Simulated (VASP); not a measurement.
Level of theory: PBEsol GGA, VASP's PBE PAW potentials (set 64) (plane waves; VASP 6.6.1).

Input for VASP

KPOINTS:
```
k-points along high-symmetry lines
12
Line-mode
Reciprocal
  0.000000   0.000000   0.000000 ! GAMMA
  0.000000   0.000000  -0.500000 ! T

  0.000000   0.000000  -0.500000 ! T
 -0.328125   0.328125  -0.500000 ! H_2

 -0.343750   0.328125  -0.187500 ! H_0
  0.000000   0.500000   0.500000 ! L

  0.000000   0.500000   0.500000 ! L
  0.000000   0.000000   0.000000 ! GAMMA

  0.000000   0.000000   0.000000 ! GAMMA
 -0.335937   0.335937   0.000000 ! S_0

 -0.335938   0.328125  -0.343750 ! S_2
 -0.500000   0.000000  -1.000000 ! F

 -0.500000   0.000000  -1.000000 ! F
  0.000000   0.000000   0.000000 ! GAMMA
```

### INCAR
```
SYSTEM = Ga3As4B
PREC = Accurate; ENCUT = 520; LREAL = .False.
LASPH = .True.; ICHARG = 11
EDIFF = 1E-7; NELM = 100; ALGO = Normal
LMAXMIX = 4
ISMEAR = 0; SIGMA = 0.05
GGA = PS
LWAVE = .False.; LCHARG = .False.; LORBIT = 11
```

**POSCAR**
```
Ga3As4B
1
   -0.0000000000     2.7246363515     2.7246363515
    2.7246363515    -0.0000000000     2.7246363515
   10.9588289317    10.9588289317    -0.0602835256
Ga As B
3 4 1
Direct
  0.0164613394   0.0164613394   0.9876539954
  0.0001968367   0.0001968367   0.2498523725
  0.9842487915   0.9842487915   0.5118134064
  0.2559141259   0.2559141259   0.0580644056
  0.2396865162   0.2396865162   0.3202351128
  0.2234986350   0.2234986350   0.5823760238
  0.2737879082   0.2737879082   0.7946590688
  0.0062058471   0.0062058471   0.7453456147
```

POTCAR, in this order: Ga_d As B (PBE.64 set). Program: vasp_std. Read from the step before: CHGCAR.

What VASP printed:

**OSZICAR**
```
       N       E                     dE             d eps       ncg     rms          rms(c)
DAV:   1     0.525682953555E+03    0.52568E+03   -0.28300E+04  6497   0.229E+03
DAV:   2     0.477241445420E+02   -0.47796E+03   -0.46517E+03  6784   0.577E+02
DAV:   3    -0.268727454629E+02   -0.74597E+02   -0.71049E+02  7507   0.161E+02
DAV:   4    -0.312168328653E+02   -0.43441E+01   -0.42537E+01  7656   0.384E+01
DAV:   5    -0.313698579206E+02   -0.15303E+00   -0.15110E+00  7734   0.641E+00
DAV:   6    -0.313764225636E+02   -0.65646E-02   -0.65544E-02  9292   0.132E+00
DAV:   7    -0.313765395577E+02   -0.11699E-03   -0.11691E-03  8143   0.143E-01
DAV:   8    -0.313765420512E+02   -0.24935E-05   -0.24930E-05  9388   0.221E-02
DAV:   9    -0.313765421074E+02   -0.56268E-07   -0.56186E-07  6299   0.257E-03
   1 F= -.31376542E+02 E0= -.31372188E+02  d E =-.870898E-02
```

OUTCAR:
```
 val. band max:        4.4232649374   @ k =   0.0000   0.0000  -0.0455

 cond. band min:       4.4327279400   @ k =   0.0000   0.0000  -0.0909



 k-point     1 :       0.0000    0.0000    0.0000
  band No.  band energies     occupation
      1     -10.7133      2.00000
      2     -10.6644      2.00000
      3     -10.6440      2.00000
      4     -10.6440      2.00000
      5     -10.6176      2.00000
      6     -10.6176      2.00000
      7     -10.5616      2.00000
      8     -10.5616      2.00000
      9     -10.5608      2.00000
     10     -10.5379      2.00000
     11     -10.5379      2.00000
     12     -10.5134      2.00000
     13     -10.5134      2.00000
     14     -10.4310      2.00000
     15     -10.4310      2.00000
     16      -9.1576      2.00000
     17      -8.3815      2.00000
     18      -8.1486      2.00000
     19      -7.0257      2.00000
     20      -3.0413      2.00000
     21      -0.5090      2.00000
     22      -0.0034      2.00000
     23       2.3638      2.00000
     24       2.3638      2.00000
     25       3.5628      2.00000
     26       3.5628      2.00000
     27       3.7954      2.00000
     28       3.7954      2.00000
     29       3.9223      2.00000
     30       4.4158      1.22614
     31       4.4159      1.22510
     32       4.4190      1.15641
     33       5.5111      0.00000
     34       6.0788      0.00000
     35       6.4019      0.00000
     36       7.2346      0.00000
     37       7.2532      0.00000

 k-point     2 :       0.0000    0.0000   -0.0455
  band No.  band energies     occupation
      1     -10.7133      2.00000
      2     -10.6644      2.00000
      3     -10.6440      2.00000
      4     -10.6440      2.00000
      5     -10.6176      2.00000
      6     -10.6176      2.00000
      7     -10.5616      2.00000
      8     -10.5616      2.00000
      9     -10.5609      2.00000
     10     -10.5379      2.00000
     11     -10.5379      2.00000
     12     -10.5134      2.00000
...
```

The two band-edge lines don't mark a gap: 62 electrons would fill 31 bands, but at Γ bands 31 and 32 (4.4159 and 4.4190 eV) lie so close that the smearing of 0.05 eV fills both in part. The gap is closed or nearly so at this level, and the partial filling alone doesn't prove a metal. PBEsol underestimates gaps, so a small true gap may be closed here.

The density is held fixed in this step, so its total energy and stress have no physical meaning.

The structure was generated: Ga3As4B was put into an ordered model structure (R3m), which need not be its known phase. It was relaxed first.
